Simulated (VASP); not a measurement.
Input:

```
FeSi2
1.0
    4.90716    -3.84882     0.00000
    4.90716     3.84882     0.00000
    0.00000     0.00000     7.75003
Fe Si
8 16
Direct
  0.79073   0.20764   0.31883
  0.19423   0.81403   0.68671
  0.68300   0.31301   0.82261
  0.28691   0.67678   0.19044
  0.70780   0.71088   0.00565
  0.28643   0.29802   0.99269
  0.77603   0.77206   0.52381
  0.20905   0.23088   0.50528
  0.57766   0.64753   0.72122
  0.43828   0.32017   0.25867
  0.89513   0.83153   0.21934
  0.06979   0.17635   0.77891
  0.68001   0.57960   0.27106
  0.33559   0.41310   0.73369
  0.84524   0.90702   0.78541
  0.19507   0.08334   0.22976
  0.86519   0.41157   0.54308
  0.14006   0.59708   0.45046
  0.64176   0.08100   0.04748
  0.35529   0.89982   0.93817
  0.41700   0.87653   0.44656
  0.61752   0.14703   0.55216
  0.08384   0.64249   0.94360
  0.90837   0.36252   0.03439
```

Level of theory: PBEsol GGA, VASP's PBE PAW potentials (set 64) (plane waves; VASP). Run with LREAL = Auto, 300 eV cut-off, 4×4×3 Γ-centred mesh, Gaussian smearing of 0.020 eV, potentials Fe Si.

At this cut-off the stress carries a Pulay error, which pulls relaxed volumes low.

**Question.** The ions, cell shape and volume are relaxed. Predict the relaxed structure.

**Answer.** 
```
FeSi2
1.0
    4.89385    -3.85435     0.00009
    4.89383     3.85440     0.00012
    0.00015    -0.00003     7.74587
Fe Si
8 16
Cartesian
  4.89402  -2.37128   2.42092
  4.89398   2.37149   5.32513
  4.89390  -1.48288   6.29388
  4.89392   1.48305   1.45230
  7.01006  -0.00009   7.74588
  2.77816  -0.00001   7.74590
  7.67179   0.00000   3.87312
  2.11586  -0.00002   3.87311
  6.13176   0.34480   5.62868
  3.65630  -0.34493   2.11723
  8.55020  -0.34487   1.75619
  1.23802   0.34479   5.99023
  6.13235  -0.34491   2.11705
  3.65600   0.34495   5.62877
  8.54969   0.34521   5.99023
  1.23840  -0.34474   1.75591
  6.14991  -1.74538   4.26083
  3.63765   1.74526   3.48565
  3.63737  -2.10909   0.38753
  6.14976   2.10891   7.35848
  6.14989   1.74530   3.48547
  3.63772  -1.74525   4.26043
  3.63769   2.10892   7.35831
  6.14972  -2.10910   0.38766
```
Space group Cmce (64), at a tolerance of 0.03 Å.

**Question.** How do energy and volume change from the first to the last step?

**Answer.** The energy (σ→0) changes by -121.6 meV/atom and the volume by -0.2 %, in 22 ionic steps.

```
step  E(σ→0) (eV)  max force (eV/Å)  pressure (GPa)  volume (Å³)
----  -----------  ----------------  --------------  -----------
1       -173.8577             3.502            3.58       292.75
2       -176.0582             1.390           -7.37       304.44
3       -176.0954             1.200           -6.50       303.01
4       -176.4424             1.098            6.06       284.56
5       -176.5714             0.896            1.39       290.58
6       -176.7272             0.357            0.33       291.81
7       -176.7279             0.330            0.27       291.91
8       -176.7564             0.153           -0.43       292.86
9       -176.7591             0.139           -0.71       293.26
10      -176.7681             0.121            0.60       291.42
11      -176.7683             0.115            0.43       291.66
12      -176.7736             0.086            0.07       292.19
13      -176.7738             0.086           -0.05       292.29
14      -176.7754             0.037           -0.06       292.30
15      -176.7756             0.043           -0.05       292.31
16      -176.7759             0.015            0.09       292.14
17      -176.7759             0.015            0.06       292.13
18      -176.7759             0.017            0.08       292.10
19      -176.7760             0.013           -0.04       292.31
20      -176.7760             0.012           -0.03       292.27
21      -176.7760             0.012           -0.03       292.26
22      -176.7760             0.006            0.02       292.22
```

The structure comes from a computed database's FeSi2 entry, with its atoms displaced at random before the run. Most of the energy gained is the undoing of these displacements. The run is one of a series of settings (EDIFFG = -0.01, IBRION = 2, ISIF = 3, NSW = 50 against the base run), some of them coarse on purpose. The run is not spin-polarised, so no magnetic state was tried.
